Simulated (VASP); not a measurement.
These are LDA (Ceperley-Alder, Perdew-Zunger), VASP's LDA PAW potentials (set 64) (plane waves; VASP) values and carry that method's errors.

VASP ran on this input.

POSCAR:
```
Li2Se
1
   -0.0000000000     2.5821279469     2.5821279469
    2.5821279469     0.0000000000     2.5821279469
    2.5821279469     2.5821279469    -0.0000000000
Li Se
2 1
Direct
  0.2500000000   0.2500000000   0.2500000000
  0.7500000000   0.7500000000   0.7500000000
  0.0000000000   0.0000000000   0.0000000000
```

**KPOINTS**
```
Automatic mesh
0
Gamma
7 7 7
0 0 0
```

INCAR:
```
SYSTEM = Li2Se
PREC = Accurate; ENCUT = 620; LREAL = .FALSE.
LASPH = .TRUE.
EDIFF = 1E-6; NELM = 100; ALGO = Normal
LMAXMIX = 4
ISMEAR = 0; SIGMA = 0.05
IBRION = 2; NSW = 40; ISIF = 3
EDIFFG = -0.02; PSTRESS = 300
LWAVE = .FALSE.; LCHARG = .FALSE.
```

POTCAR, in this order: Li_sv Se (LDA.64 set). Program: vasp_std.

What VASP printed:

### OUTCAR
```
 ion  position               nearest neighbor table
   1  0.250  0.250  0.250-   3 2.24   3 2.24   3 2.24   3 2.24   2 2.58   2 2.58   2 2.58   2 2.58
                             2 2.58   2 2.58
   2  0.750  0.750  0.750-   3 2.24   3 2.24   3 2.24   3 2.24   1 2.58   1 2.58   1 2.58   1 2.58
                             1 2.58   1 2.58
   3  0.000  0.000  0.000-   2 2.24   2 2.24   2 2.24   1 2.24   2 2.24   1 2.24   1 2.24   1 2.24
  LATTYP: Found a face centered cubic cell.
 ALAT       =     5.1642558938
 Subroutine PRICEL returns:
 Original cell was already a primitive cell.
 Subroutine GETGRP returns: Found 48 space group operations
The static configuration has the point symmetry O_h .
The dynamic configuration has the point symmetry O_h .
 Subroutine INISYM returns: Found 48 space group operations
 Subroutine IBZKPT returns following result:
 Found     20 irreducible k-points:

 Following reciprocal coordinates:
            Coordinates               Weight
  0.000000  0.000000  0.000000      1.000000
  0.142857  0.000000  0.000000      8.000000
  0.285714  0.000000  0.000000      8.000000
  0.428571  0.000000  0.000000      8.000000
  0.142857  0.142857  0.000000      6.000000
  0.285714  0.142857  0.000000     24.000000
  0.428571  0.142857  0.000000     24.000000
 -0.428571  0.142857  0.000000     24.000000
 -0.285714  0.142857  0.000000     24.000000
 -0.142857  0.142857  0.000000     12.000000
  0.285714  0.285714  0.000000      6.000000
  0.428571  0.285714  0.000000     24.000000
 -0.428571  0.285714  0.000000     24.000000
 -0.285714  0.285714  0.000000     12.000000
  0.428571  0.428571  0.000000      6.000000
 -0.428571  0.428571  0.000000     12.000000
  0.428571  0.285714  0.142857     24.000000
 -0.428571  0.285714  0.142857     48.000000
 -0.428571  0.428571  0.142857     24.000000
 -0.285714  0.428571  0.142857     24.000000
   k-points           NKPTS =     20   k-points in BZ     NKDIM =     20   number of bands    NBANDS=     10
...
```

File OSZICAR:
```
       N       E                     dE             d eps       ncg     rms          rms(c)
DAV:   1     0.458578759609E+02    0.45858E+02   -0.66842E+03   400   0.139E+03
DAV:   2    -0.521307185147E+01   -0.51071E+02   -0.48800E+02   482   0.228E+02
DAV:   3    -0.111892021511E+02   -0.59761E+01   -0.59541E+01   714   0.598E+01
DAV:   4    -0.113237662947E+02   -0.13456E+00   -0.13438E+00   506   0.112E+01
DAV:   5    -0.113253606642E+02   -0.15944E-02   -0.15942E-02   582   0.113E+00    0.363E+00
DAV:   6    -0.111253440579E+02    0.20002E+00   -0.26742E-01   430   0.251E+00    0.233E+00
DAV:   7    -0.110877208377E+02    0.37623E-01   -0.15962E-01   546   0.204E+00    0.891E-01
DAV:   8    -0.110875480191E+02    0.17282E-03   -0.16343E-02   488   0.998E-01    0.234E-01
DAV:   9    -0.110874519080E+02    0.96111E-04   -0.69342E-04   502   0.182E-01    0.995E-02
DAV:  10    -0.110874568510E+02   -0.49430E-05   -0.49068E-05   528   0.719E-02    0.238E-02
DAV:  11    -0.110874569002E+02   -0.49237E-07   -0.46358E-06   518   0.260E-02
   1 F= -.46402153E+01 E0= -.46402153E+01  d E =-.464022E+01
```

File OUTCAR:
```
------------------------ aborting loop because EDIFF is reached ----------------------------------------
  FORCE on cell =-STRESS in cart. coord.  units (eV):
  Direction    XX          YY          ZZ          XY          YZ          ZX
  --------------------------------------------------------------------------------------
  Total        6.4645226      6.4645226      6.4645226      0.0000000      0.0000000     -0.0000000
  in kB      300.8041135    300.8041135    300.8041135      0.0000000      0.0000000     -0.0000000
  external PRESSURE =       0.8041135 kB  Pullay stress =     300.0000000 kB
  volume of cell :       34.43
      direct lattice vectors                 reciprocal lattice vectors
     0.000000000  2.582127947  2.582127947    -0.193638739  0.193638739  0.193638739
     2.582127947  0.000000000  2.582127947     0.193638739 -0.193638739  0.193638739
     2.582127947  2.582127947  0.000000000     0.193638739  0.193638739 -0.193638739
 POSITION                                       TOTAL-FORCE (eV/Angst)
 -----------------------------------------------------------------------------------
      1.29106      1.29106      1.29106         0.000000      0.000000      0.000000
      3.87319      3.87319      3.87319        -0.000000     -0.000000     -0.000000
      0.00000      0.00000      0.00000         0.000000     -0.000000     -0.000000
 -----------------------------------------------------------------------------------
    total drift:                                0.000000     -0.000000      0.000000
  FREE ENERGIE OF THE ION-ELECTRON SYSTEM (eV)
  ---------------------------------------------------
  free  energy   TOTEN  =       -11.0874569002 eV

  energy  without entropy=      -11.0874569002  energy(sigma->0) =      -11.08745690
  enthalpy is  TOTEN    =        -4.6402153375 eV   P V=        6.4472415628

 reached required accuracy - stopping structural energy minimisation
```
(Selected blocks of OUTCAR.)

The compound is Li2Se in the antifluorite structure. It was relaxed first under an external pressure of 30 GPa.
